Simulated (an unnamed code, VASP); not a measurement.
**HAu16 (Au(100)) in two plane-wave programs**

One calculation is typed for both programs; each brings its own data sets and cutoff. How far apart do they land? The structure shown is the end of the VASP relaxation below.

Main program and level: unnamed code; plane waves, with VASP 6.6.1 beside it; single point at PBEsol.

### Step 1. Starting point

The cell holds 17 atoms: 16 Au and 1 H. Cell: a = 5.773 Å, b = 5.773 Å, c = 21.123 Å, α = 90.0°, β = 90.0°, γ = 90.0°. It derives from Au. As first built, before any earlier steps moved the atoms: H over the bridge site of Au(100). Vacuum lies along c.

### Step 2. VASP: relaxation, PBEsol

This run makes the geometry at which the two programs are then compared.

Lines of VASP's logs that name or quote its potential files are left out.

INCAR

```
SYSTEM = HAu16
PREC = Normal
ENCUT = 320
EDIFF = 1E-05
NELM = 120
ISMEAR = 1
SIGMA = 0.15
LREAL = Auto
ALGO = Fast
GGA = PS
NBANDS = 109
LASPH = .TRUE.
LORBIT = 11
LWAVE = .FALSE.
LCHARG = .FALSE.
KPAR = 2
NCORE = 2
IBRION = 2
NSW = 50
ISIF = 2
EDIFFG = -0.03
POTIM = 0.4
MAXMIX = 40
IDIPOL = 3
LDIPOL = .TRUE.
DIPOL = 0.5 0.5 0.511
```

POSCAR

```
HAu16
1.0
    5.7727996902      0.0000000000      0.0000000000
    0.0000000000      5.7727996902      0.0000000000
    0.0000000000      0.0000000000     21.1229787111
Au H
16 1
Selective dynamics
Direct
    0.2500000000      0.2500000000      0.3550635600  F F F
    0.7500000000      0.2500000000      0.3550635600  F F F
    0.2500000000      0.7500000000      0.3550635600  F F F
    0.7500000000      0.7500000000      0.3550635600  F F F
    0.0000000000      0.0000000000      0.4516878500  F F F
    0.5000000000      0.0000000000      0.4516878500  F F F
    0.0000000000      0.5000000000      0.4516878500  F F F
    0.5000000000      0.5000000000      0.4516878500  F F F
    0.2500000000      0.2500000000      0.5490116100  T T T
    0.7500000000      0.2500000000      0.5490116100  T T T
    0.2500000000      0.7500000000      0.5490116100  T T T
    0.7500000000      0.7500000000      0.5490116100  T T T
    0.0000000000      0.0000000000      0.6443859000  T T T
    0.5000000000      0.0000000000      0.6443859000  T T T
    0.0000000000      0.5000000000      0.6443859000  T T T
    0.5000000000      0.5000000000      0.6443859000  T T T
    0.2500000000      0.0000000000      0.6940947900  T T T
```

KPOINTS

```
Automatic mesh
0
Gamma
4 4 1
0 0 0
```

Potentials, in the order of the species: Au and H (PBE family, release 64).

Launch:

```bash
mpirun -np 4 vasp_std
```

Numbers of over 12 decimals in the logs are rounded to 6 here.

What it wrote:

```text
[banner, memory and clock lines left out]
running    4 mpi-ranks, on    1 nodes
 distrk:  each k-point on    2 cores,    2 groups
 distr:  one band on    2 cores,    1 groups

 POSCAR found type information on POSCAR AuH
 POSCAR found :  2 types and      17 ions
|                                                                             |
|               ----> ADVICE to this user running VASP <----                  |
|                                                                             |
|     You enforced a specific xc type in the INCAR file but a different       |
|     [... a line on the potential file left out ...]
|     I HOPE YOU KNOW WHAT YOU ARE DOING!                                     |
|                                                                             |

 LDA part: xc-table for (Slater+PW92), standard interpolation
 POSCAR, INCAR and KPOINTS ok, starting setup
 FFT: planning ... GRIDC
 FFT: planning ... GRID_SOFT
 FFT: planning ... GRID
 WAVECAR not read
 entering main loop
       N       E                     dE             d eps       ncg     rms          rms(c)
DAV:   1     0.965712239769E+03    0.96571E+03   -0.62017E+04  1978   0.954E+02
DAV:   2    -0.105241847166E+02   -0.97624E+03   -0.90130E+03  2335   0.241E+02
DAV:   3    -0.653900542111E+02   -0.54866E+02   -0.52922E+02  2188   0.542E+01
DAV:   4    -0.666925841238E+02   -0.13025E+01   -0.12964E+01  2364   0.844E+00
DAV:   5    -0.667310119651E+02   -0.38428E-01   -0.38386E-01  2346   0.141E+00    0.328E+01
RMM:   6    -0.614454674357E+02    0.52855E+01   -0.14368E+01  1967   0.121E+01    0.221E+01
RMM:   7    -0.617635503465E+02   -0.31808E+00   -0.36425E+00  1974   0.481E+00    0.843E+00
RMM:   8    -0.639327820230E+02   -0.21692E+01   -0.36149E+00  1983   0.395E+00    0.806E+00
RMM:   9    -0.611859142720E+02    0.27469E+01   -0.16210E+00  1977   0.286E+00    0.165E+00
RMM:  10    -0.611250896582E+02    0.60825E-01   -0.91379E-02  1979   0.888E-01    0.479E-01
RMM:  11    -0.611251573458E+02   -0.67688E-04   -0.18703E-02  1991   0.338E-01    0.360E-01
RMM:  12    -0.611250833525E+02    0.73993E-04   -0.25681E-03  2010   0.140E-01    0.209E-01
RMM:  13    -0.611255095911E+02   -0.42624E-03   -0.10539E-03  1994   0.891E-02    0.597E-02
RMM:  14    -0.611255613170E+02   -0.51726E-04   -0.24245E-04  2057   0.337E-02    0.287E-02
RMM:  15    -0.611256122887E+02   -0.50972E-04   -0.55071E-05  1453   0.164E-02    0.137E-02
RMM:  16    -0.611256614091E+02   -0.49120E-04   -0.17053E-05  1204   0.105E-02    0.510E-03
RMM:  17    -0.611256899801E+02   -0.28571E-04   -0.47487E-06  1170   0.506E-03    0.246E-03
RMM:  18    -0.611257194662E+02   -0.29486E-04   -0.23518E-06   906   0.336E-03    0.205E-03
RMM:  19    -0.611257362879E+02   -0.16822E-04   -0.10642E-06   689   0.258E-03    0.143E-03
RMM:  20    -0.611257486671E+02   -0.12379E-04   -0.10382E-06   742   0.258E-03    0.692E-04
RMM:  21    -0.611257524387E+02   -0.37716E-05   -0.43257E-07   512   0.202E-03
   1 F= -.61125752E+02 E0= -.61119628E+02  d E =-.611258E+02
[... from here on, the cycles between the ionic steps are left out ...]
   2 F= -.61145001E+02 E0= -.61139143E+02  d E =-.192488E-01
   6 F= -.61164259E+02 E0= -.61159651E+02  d E =-.492807E-02
   7 F= -.61165227E+02 E0= -.61160455E+02  d E =-.589570E-02
   8 F= -.61167877E+02 E0= -.61163480E+02  d E =-.265023E-02
   9 F= -.61168865E+02 E0= -.61164867E+02  d E =-.363785E-02
  10 F= -.61168786E+02 E0= -.61165247E+02  d E =0.788993E-04
  11 F= -.61168788E+02 E0= -.61165259E+02  d E =0.771349E-04
  12 F= -.61169524E+02 E0= -.61166107E+02  d E =-.736730E-03
  13 F= -.61169666E+02 E0= -.61166286E+02  d E =-.878641E-03
  14 F= -.61170043E+02 E0= -.61166769E+02  d E =-.376483E-03
 trial-energy change:   -0.000376  1 .order   -0.000322   -0.000719    0.000076
 step:   2.3048(harm=  2.2394)  dis= 0.00790  next Energy=   -61.170045 (dE=-0.379E-03)
 bond charge predicted
       N       E                     dE             d eps       ncg     rms          rms(c)
DAV:   1    -0.611700400502E+02   -0.22358E-05   -0.11919E-03  2084   0.876E-02    0.752E-03
RMM:   2    -0.611700431988E+02   -0.31486E-05   -0.11100E-05  1070   0.124E-02
  15 F= -.61170043E+02 E0= -.61166756E+02  d E =-.376817E-03
 curvature:  -1.67 expect dE=-0.179E-03 dE for cont linesearch -0.823E-05
 trial: gam= 0.22724 g(F)=  0.107E-03 g(S)=  0.000E+00 ort = 0.481E-04 (trialstep = 0.244E+01)
 search vector abs. value=  0.153E-03
 reached required accuracy - stopping structural energy minimisation
```

Parts of OUTCAR (step 2):

```text
ion  position               nearest neighbor table
   1  0.250  0.250  0.355-   5 2.89   6 2.89   7 2.89   8 2.89   2 2.89   3 2.89   3 2.89   2 2.89

  LATTYP: Found a simple tetragonal cell.
 ALAT       =     5.7727996902
 C/A-ratio  =     3.6590527724

 Subroutine GETGRP returns: Found  4 space group operations
 (whereof  2 operations were pure point group operations)

The static configuration has the point symmetry C_1h.
 The point group associated with its full space group is C_2v.

 Found      9 irreducible k-points:

   k-points           NKPTS =      9   k-points in BZ     NKDIM =      9   number of bands    NBANDS=    109

   dimension x,y,z NGX =    28 NGY =   28 NGZ =   96
   dimension x,y,z NGXF=    56 NGYF=   56 NGZF=  192

   ENCUT  =  320.0 eV  23.52 Ry    4.85 a.u.   8.42  8.42 30.81*2*pi/ulx,y,z

   NELECT =     177.0000    total number of electrons

 k-points in reciprocal lattice and weights: Automatic mesh
   0.00000000  0.00000000  0.00000000       0.062
   0.25000000  0.00000000  0.00000000       0.125
   0.00000000  0.25000000  0.00000000       0.125
   0.50000000  0.00000000  0.00000000       0.062
   0.00000000  0.50000000  0.00000000       0.062
   0.25000000  0.25000000  0.00000000       0.250
   0.50000000  0.25000000  0.00000000       0.125
  -0.25000000  0.50000000  0.00000000       0.125
   0.50000000  0.50000000  0.00000000       0.062

 dipolmoment           0.000000      0.000000      0.001158 electrons x Angstroem

 average (electrostatic) potential at core
       1 -72.4667       2 -72.4460       3 -72.4667       4 -72.4460       5 -73.0116
       6 -73.0116       7 -72.9900       8 -72.9900       9 -72.9383      10 -73.0132
      11 -72.9383      12 -73.0132      13 -72.8299      14 -72.8299      15 -72.4996
      16 -72.4996      17 -35.9615

 E-fermi :   0.3643

 k-point     1 :       0.0000    0.0000    0.0000
  band No.  band energies     occupation
    ...
     86       0.0709      2.01838
     87       0.1297      2.04947
     88       0.1471      2.05979
     89       0.2253      2.03154
     90       0.3854      0.76426
     91       0.4651      0.10060
     92       0.4655      0.09833
     93       1.2894     -0.00000
     94       2.1656     -0.00000
     95       2.5193     -0.00000
    ...

 k-point     2 :       0.2500    0.0000    0.0000
  band No.  band energies     occupation
    ...
     83      -1.3553      2.00000
     84      -1.3446      2.00000
     85      -1.1990      2.00000
     86      -0.1867      2.00000
     87       0.2823      1.78941
     88       0.4359      0.28536
     89       0.4847      0.01843
     90       1.0780     -0.00000
     91       1.1224     -0.00000
     92       1.4983     -0.00000
    ...

 k-point     3 :       0.0000    0.2500    0.0000
  band No.  band energies     occupation
    ...
     83      -1.3566      2.00000
     84      -1.3186      2.00000
     85      -1.2098      2.00000
     86      -0.5229      2.00000
     87       0.2886      1.74494
     88       0.4193      0.42297
     89       0.4980     -0.01972
     90       0.8188     -0.00016
     91       1.1168     -0.00000
     92       1.6546     -0.00000
    ...

  Total      -15.0431762    -15.7933073     -2.3379831      0.0000000      0.0000000      0.0000000
  in kB      -34.2390722    -35.9464105     -5.3213744      0.0000000      0.0000000      0.0000000
  external PRESSURE =     -25.1689524 kB  Pullay stress =       0.0000000 kB

  energy-cutoff  :      320.00
  volume of cell :      703.93
      direct lattice vectors                 reciprocal lattice vectors
     5.772799690  0.000000000  0.000000000     0.173226173  0.000000000  0.000000000
     0.000000000  5.772799690  0.000000000     0.000000000  0.173226173  0.000000000
     0.000000000  0.000000000 21.122978711     0.000000000  0.000000000  0.047341808

 POSITION                                       TOTAL-FORCE (eV/Angst)
 -----------------------------------------------------------------------------------
      1.44320      1.44320      7.50000         0.000000     -0.012384      0.088950
      4.32960      1.44320      7.50000         0.000000      0.009895      0.049665
      1.44320      4.32960      7.50000         0.000000      0.012384      0.088950
      4.32960      4.32960      7.50000         0.000000     -0.009895      0.049665
      0.00000      0.00000      9.54099         0.028222     -0.000000     -0.085238
      2.88640      0.00000      9.54099        -0.028222     -0.000000     -0.085238
      0.00000      2.88640      9.54099        -0.171235     -0.000000     -0.087252
      2.88640      2.88640      9.54099         0.171235     -0.000000     -0.087252
      1.44320      1.43522     11.57049         0.000000      0.006680      0.014713
      4.32960      1.42024     11.61475         0.000000     -0.003727      0.017425
      1.44320      4.33758     11.57049         0.000000     -0.006680      0.014713
      4.32960      4.35256     11.61475         0.000000      0.003727      0.017425
      5.74019      0.00000     13.69854         0.028358     -0.000000      0.000030
      2.91901      0.00000     13.69854        -0.028358     -0.000000      0.000030
      5.77244      2.88640     13.58045        -0.000052     -0.000000      0.000115
      2.88676      2.88640     13.58045         0.000052     -0.000000      0.000115
      1.44320      0.00000     14.68445         0.000000     -0.000000      0.003185
 -----------------------------------------------------------------------------------
    total drift:                                0.000000      0.000000     -0.056090

  FREE ENERGIE OF THE ION-ELECTRON SYSTEM (eV)
  ---------------------------------------------------
  free  energy   TOTEN  =       -61.1700431988 eV

  energy  without entropy=      -61.1601817335  energy(sigma->0) =      -61.16675604

 reached required accuracy - stopping structural energy minimisation

 vacuum level on the upper side and lower side of the slab         5.483         5.460

 total charge
# of ion       s       p       d       tot
------------------------------------------
    1        0.556   0.240   8.763   9.559
    2        0.564   0.240   8.757   9.561
    3        0.556   0.240   8.763   9.559
    4        0.564   0.240   8.757   9.561
    5        0.526   0.352   8.747   9.626
    6        0.526   0.352   8.747   9.626
    7        0.523   0.346   8.752   9.621
    8        0.523   0.346   8.752   9.621
    9        0.528   0.344   8.758   9.630
   10        0.528   0.359   8.743   9.630
   11        0.528   0.344   8.758   9.630
   12        0.528   0.359   8.743   9.630
   13        0.572   0.320   8.720   9.613
   14        0.572   0.320   8.720   9.613
   15        0.556   0.250   8.766   9.572
   16        0.556   0.250   8.766   9.572
   17        0.487   0.021   0.000   0.508
--------------------------------------------------
tot          9.197   4.924 140.011 154.132

[... 3 further parts left out ...]
```

CONTCAR:

```
HAu16
   1.00000000000000
     5.7727996902000003    0.0000000000000000    0.0000000000000000
     0.0000000000000000    5.7727996902000003    0.0000000000000000
     0.0000000000000000    0.0000000000000000   21.1229787111000000
  Au              H
    16     1
Selective dynamics
Direct
     0.2500000000000000    0.2500000000000000    0.3550635599999978   F   F   F
     0.7500000000000000    0.2500000000000000    0.3550635599999978   F   F   F
     0.2500000000000000    0.7500000000000000    0.3550635599999978   F   F   F
     0.7500000000000000    0.7500000000000000    0.3550635599999978   F   F   F
     0.0000000000000000    0.0000000000000000    0.4516878499999990   F   F   F
     0.5000000000000000    0.0000000000000000    0.4516878499999990   F   F   F
     0.0000000000000000    0.5000000000000000    0.4516878499999990   F   F   F
     0.5000000000000000    0.5000000000000000    0.4516878499999990   F   F   F
     0.2500000000000000    0.2486177605853586    0.5477678779194841   T   T   T
     0.7500000000000000    0.2460223791790942    0.5498633659337340   T   T   T
     0.2500000000000000    0.7513822394146412    0.5477678779194841   T   T   T
     0.7500000000000000    0.7539776208209060    0.5498633659337340   T   T   T
     0.9943516562403149    0.0000000000000000    0.6485136955657432   T   T   T
     0.5056483437596851    0.0000000000000000    0.6485136955657432   T   T   T
     0.9999382892414198    0.5000000000000000    0.6429230726844107   T   T   T
     0.5000617107585801    0.5000000000000000    0.6429230726844107   T   T   T
     0.2500000000000000    0.0000000000000000    0.6951884229949301   T   T   T
```

This run has no spin polarisation. Its electron count is odd, so without a moment it is a metal by construction. The PAW data sets were made with PBE, which is usual practice but a small mismatch for other functionals. The run keeps the 4 symmetry operations of its start, so it cannot find a distortion of lower symmetry.

(Part 1 of 2 ends here.)

[Lines on the potential files, build, host, timing and source positions are cut from VASP's logs without a mark.]

[Logs are printed without paths, hosts, clocks, repeated set-up lines and the standing remarks that a program may print on its own settings, such as how far it seeks lower states.]

[Hosts, paths, dates, database ids (printed as entryN), source tags and the programs' standing remarks are cut or masked in the printed files.]
